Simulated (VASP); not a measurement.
VASP runs on Sc (hcp) share one base input (PBE GGA, plane waves, VASP's PBE PAW potentials (set 64)) and change the settings named in each case.

### KPOINTS
```
Automatic mesh
0
G
11 11 7
0 0 0
```

**POSCAR**
```
Sc
3.3121250
  0.5078247349  -0.8614602408   0.0000000000
  0.5078247349   0.8614602408   0.0000000000
  0.0000000000   0.0000000000   1.5483956674
Sc
2
Direct
  0.3333330000   0.6666670000   0.2500000000
  0.6900580000   0.3567240000   0.7500000000
```

### INCAR
```
SYSTEM = Sc
PREC = Accurate
ENCUT = 400
EDIFF = 1E-6
NELM = 100
ALGO = Normal
LREAL = .FALSE.
LASPH = .TRUE.
ISMEAR = 1
SIGMA = 0.1
GGA = PE
LMAXMIX = 4
LWAVE = .FALSE.
LCHARG = .FALSE.
ISIF = 2
```

POTCAR, in this order: Sc_sv (PBE.64 set). Program: vasp_std.

```json
[
 {"change": "base run", "pressure (GPa)": "0.01", "electronic steps": "13"},
 {"change": "EDIFF = 1E-2", "pressure (GPa)": "[?]", "electronic steps": "9"},
 {"change": "EDIFF = 1E-3", "pressure (GPa)": "-0.09", "electronic steps": "10"},
 {"change": "EDIFF = 1E-4", "pressure (GPa)": "-0.09", "electronic steps": "10"},
 {"change": "EDIFF = 1E-5", "pressure (GPa)": "0.02", "electronic steps": "11"},
 {"change": "EDIFF = 1E-8", "pressure (GPa)": "0.02", "electronic steps": "15"}
]
```

Problem. What belongs in the gaps?

Solution. 
- EDIFF = 1E-2, pressure (GPa): -1.31

Left out are runs that ran out of time, are held back, or changed the cell or the kind of run, fixed moments of cells without a moment, rows past the twelfth, gaps on odd meshes, pressures of charged cells and columns that move by less than the noise.

The compound is Sc in the hcp structure. The cell was not relaxed at this level, it is distorted from the ideal structure.
